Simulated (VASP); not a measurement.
Level of theory: PBE GGA, VASP's PBE PAW potentials (set 64) (plane waves; VASP).

VASP ran on this input.

**INCAR**
```
SYSTEM = NbN
PREC = Accurate
ENCUT = 520
EDIFF = 1E-6
NELM = 100
ALGO = Normal
LREAL = .FALSE.
LASPH = .TRUE.
ISMEAR = 1
SIGMA = 0.1
GGA = PE
LMAXMIX = 4
LWAVE = .FALSE.
LCHARG = .FALSE.
ISIF = 2
```

File POSCAR:
```
NbN
1
    0.0000000000     2.2389000000     2.2389000000
    2.2389000000     0.0000000000     2.2389000000
    2.2389000000     2.2389000000     0.0000000000
Nb N
1 1
Direct
  0.0000000000   0.0000000000   0.0000000000
  0.5000000000   0.5000000000   0.5000000000
```

File KPOINTS:
```
K-points
0
Gamma
13 13 13
```

POTCAR, in this order: Nb_sv N (PBE.64 set). Program: vasp_std.

The run wrote:

### OUTCAR
```
 ion  position               nearest neighbor table
   1  0.000  0.000  0.000-   2 2.24   2 2.24   2 2.24   2 2.24   2 2.24   2 2.24
   2  0.500  0.500  0.500-   1 2.24   1 2.24   1 2.24   1 2.24   1 2.24   1 2.24
  LATTYP: Found a face centered cubic cell.
 ALAT       =     4.4778000000
 Subroutine PRICEL returns:
 Original cell was already a primitive cell.
 Subroutine GETGRP returns: Found 48 space group operations
The static configuration has the point symmetry O_h .
The dynamic configuration has the point symmetry O_h .
 Subroutine INISYM returns: Found 48 space group operations
 Subroutine IBZKPT returns following result:
 Found     84 irreducible k-points:

 Following reciprocal coordinates:
            Coordinates               Weight
  0.000000  0.000000  0.000000      1.000000
  0.076923  0.000000  0.000000      8.000000
  0.153846  0.000000  0.000000      8.000000
  0.230769  0.000000  0.000000      8.000000
  0.307692  0.000000  0.000000      8.000000
  0.384615  0.000000  0.000000      8.000000
  0.461538  0.000000  0.000000      8.000000
  0.076923  0.076923  0.000000      6.000000
  0.153846  0.076923  0.000000     24.000000
  0.230769  0.076923  0.000000     24.000000
  0.307692  0.076923  0.000000     24.000000
  0.384615  0.076923  0.000000     24.000000
  0.461538  0.076923  0.000000     24.000000
 -0.461538  0.076923  0.000000     24.000000
 -0.384615  0.076923  0.000000     24.000000
 -0.307692  0.076923  0.000000     24.000000
 -0.230769  0.076923  0.000000     24.000000
 -0.153846  0.076923  0.000000     24.000000
 -0.076923  0.076923  0.000000     12.000000
  0.153846  0.153846  0.000000      6.000000
  0.230769  0.153846  0.000000     24.000000
  0.307692  0.153846  0.000000     24.000000
  0.384615  0.153846  0.000000     24.000000
  0.461538  0.153846  0.000000     24.000000
...
```

### OSZICAR
```
       N       E                     dE             d eps       ncg     rms          rms(c)
DAV:   1     0.167804821153E+03    0.16780E+03   -0.10374E+04  2184   0.144E+03
DAV:   2    -0.134200781670E+02   -0.18122E+03   -0.17487E+03  2579   0.497E+02
DAV:   3    -0.233529658446E+02   -0.99329E+01   -0.95584E+01  3003   0.978E+01
DAV:   4    -0.239618520385E+02   -0.60889E+00   -0.60751E+00  3330   0.245E+01
DAV:   5    -0.239839913015E+02   -0.22139E-01   -0.22111E-01  3102   0.355E+00    0.122E+01
DAV:   6    -0.207146373203E+02    0.32694E+01   -0.16554E+01  3496   0.380E+01    0.463E+00
DAV:   7    -0.205294388855E+02    0.18520E+00   -0.10261E+00  3266   0.109E+01    0.255E+00
DAV:   8    -0.205125531070E+02    0.16886E-01   -0.19766E-01  3064   0.500E+00    0.782E-01
DAV:   9    -0.205093112515E+02    0.32419E-02   -0.32978E-02  3074   0.204E+00    0.453E-01
DAV:  10    -0.205093488931E+02   -0.37642E-04   -0.20965E-03  3194   0.583E-01    0.144E-01
DAV:  11    -0.205092493246E+02    0.99568E-04   -0.78159E-04  3098   0.288E-01    0.435E-02
DAV:  12    -0.205092479022E+02    0.14224E-05   -0.55296E-05  2862   0.812E-02    0.638E-03
DAV:  13    -0.205092476268E+02    0.27538E-06   -0.34170E-06  2581   0.230E-02
   1 F= -.20509248E+02 E0= -.20509496E+02  d E =0.743823E-03
```

**OUTCAR**
```
------------------------ aborting loop because EDIFF is reached ----------------------------------------
  FORCE on cell =-STRESS in cart. coord.  units (eV):
  Direction    XX          YY          ZZ          XY          YZ          ZX
  --------------------------------------------------------------------------------------
  Total       -1.5970534     -1.5970534     -1.5970534      0.0000000     -0.0000000      0.0000000
  in kB     -113.9976593   -113.9976593   -113.9976593      0.0000000     -0.0000000      0.0000000
  external PRESSURE =    -113.9976593 kB  Pullay stress =       0.0000000 kB
  volume of cell :       22.45
      direct lattice vectors                 reciprocal lattice vectors
     0.000000000  2.238900000  2.238900000    -0.223323954  0.223323954  0.223323954
     2.238900000  0.000000000  2.238900000     0.223323954 -0.223323954  0.223323954
     2.238900000  2.238900000  0.000000000     0.223323954  0.223323954 -0.223323954
  FREE ENERGIE OF THE ION-ELECTRON SYSTEM (eV)
  ---------------------------------------------------
  free  energy   TOTEN  =       -20.5092476268 eV

  energy  without entropy=      -20.5099914498  energy(sigma->0) =      -20.50949557
```
(Selected blocks of OUTCAR.)

The compound is NbN in the rock salt structure, the cubic δ form, which competes with hexagonal ones. The cell was not relaxed at this level. VASP warned that the highest band is occupied, so more bands are needed.
